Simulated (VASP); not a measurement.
Output of a VASP run:

### OSZICAR
```
       N       E                     dE             d eps       ncg     rms          rms(c)
DAV:   1     0.167587894120E+03    0.16759E+03   -0.67557E+03  1720   0.368E+02
DAV:   2     0.545937250799E+01   -0.16213E+03   -0.15140E+03  1752   0.154E+02
DAV:   3    -0.906100208644E+01   -0.14520E+02   -0.14342E+02  2036   0.448E+01
DAV:   4    -0.936392218881E+01   -0.30292E+00   -0.30262E+00  2048   0.689E+00
DAV:   5    -0.936999151938E+01   -0.60693E-02   -0.60690E-02  2176   0.910E-01    0.243E+00
DAV:   6    -0.906637592887E+01    0.30362E+00   -0.16797E-01  2168   0.136E+00    0.152E+00
DAV:   7    -0.901664589475E+01    0.49730E-01   -0.13395E-01  2264   0.818E-01    0.689E-01
DAV:   8    -0.902163782527E+01   -0.49919E-02   -0.11281E-02  1848   0.420E-01    0.202E-01
DAV:   9    -0.902166185502E+01   -0.24030E-04   -0.47930E-04  2064   0.966E-02    0.913E-02
DAV:  10    -0.902170129483E+01   -0.39440E-04   -0.21650E-04  1980   0.629E-02    0.766E-02
DAV:  11    -0.902177199451E+01   -0.70700E-04   -0.56659E-05  1908   0.191E-02    0.968E-03
DAV:  12    -0.902177138974E+01    0.60476E-06   -0.40308E-06  1978   0.489E-03    0.426E-03
DAV:  13    -0.902177298447E+01   -0.15947E-05   -0.15730E-06  1930   0.324E-03    0.276E-03
DAV:  14    -0.902177294218E+01    0.42296E-07   -0.10355E-07  2046   0.100E-03
   1 F= -.90217729E+01 E0= -.90217729E+01  d E =-.646735E-20
 imaginary and real dielectric function
```

OUTCAR:
```
------------------------ aborting loop because EDIFF is reached ----------------------------------------
  FORCE on cell =-STRESS in cart. coord.  units (eV):
  Direction    XX          YY          ZZ          XY          YZ          ZX
  --------------------------------------------------------------------------------------
  Total       -0.0661299     -0.0661299     -0.0661299     -0.0000000     -0.0000000      0.0000000
  in kB       -1.1132944     -1.1132944     -1.1132944     -0.0000000     -0.0000000      0.0000000
  external PRESSURE =      -1.1132944 kB  Pullay stress =       0.0000000 kB
  volume of cell :       95.17
      direct lattice vectors                 reciprocal lattice vectors
     0.000000000  3.623731891  3.623731891    -0.137979303  0.137979303  0.137979303
     3.623731891  0.000000000  3.623731891     0.137979303 -0.137979303  0.137979303
     3.623731891  3.623731891  0.000000000     0.137979303  0.137979303 -0.137979303
 POSITION                                       TOTAL-FORCE (eV/Angst)
 -----------------------------------------------------------------------------------
      1.81187      1.81187      1.81187         0.000000      0.000000     -0.000000
      5.43560      5.43560      5.43560         0.000000     -0.000000      0.000000
      0.00000      0.00000      0.00000        -0.000000      0.000000     -0.000000
 -----------------------------------------------------------------------------------
    total drift:                                0.000000      0.000000      0.000000
  FREE ENERGIE OF THE ION-ELECTRON SYSTEM (eV)
  ---------------------------------------------------
  free  energy   TOTEN  =        -9.0217729422 eV

  energy  without entropy=       -9.0217729422  energy(sigma->0) =       -9.02177294

 plasma frequency squared (from intraband transitions) (eV^2)
  --------------------------------------------------------------------------------------
       0.000      -0.000       0.000
      -0.000       0.000      -0.000
       0.000      -0.000       0.000

 plasma frequency squared (from interband transitions, int dw w eps(2)(w)) (eV^2)
  --------------------------------------------------------------------------------------
     147.521       0.000      -0.000       0.000       0.000      -0.000
      -0.000      -0.000     147.521       0.000      -0.000      -0.000
       0.000       0.000      -0.000       0.000     147.521       0.000
```
(Selected blocks of OUTCAR.)

POSCAR:
```
Na2Te
1
   -0.0000000000     3.6237318914     3.6237318914
    3.6237318914     0.0000000000     3.6237318914
    3.6237318914     3.6237318914    -0.0000000000
Na Te
2 1
Direct
  0.2500000000   0.2500000000   0.2500000000
  0.7500000000   0.7500000000   0.7500000000
  0.0000000000   1.0000000000   1.0000000000
```

Question: Reconstruct the remaining input files.

Answer: Several could match; the one computed here: the input of the run itself, PBEsol GGA, plane waves, VASP's PBE PAW potentials (set 64).

**INCAR**
```
LWAVE = F
SYSTEM = Na2Te
NBANDS = 42
LREAL = F
GGA = PS   # PBEsol
NELM = 100   # most electronic steps
LMAXMIX = 4   # l cut-off of mixed one-centre charges
EDIFF = 1E-7   # SCF stop (eV)
NEDOS = 1001
ALGO = Normal   # blocked Davidson
SIGMA = 0.01   # width (eV)
LASPH = T
PREC = Accurate
ISMEAR = 0
LCHARG = F
LOPTICS = T
ENCUT = 400
CSHIFT = 0.1
```

**KPOINTS**
```
Automatic mesh
0
Gamma
7 7 7
0 0 0
```

POTCAR, in this order: Na_pv Te (PBE.64 set). Program: vasp_std.

The dielectric response may not be converged in the k-mesh; for small gaps it tends to come out too large.

The structure comes from a computed database's Na2Te entry (Fm-3m); how it stands against other phases isn't given here. It was relaxed first.
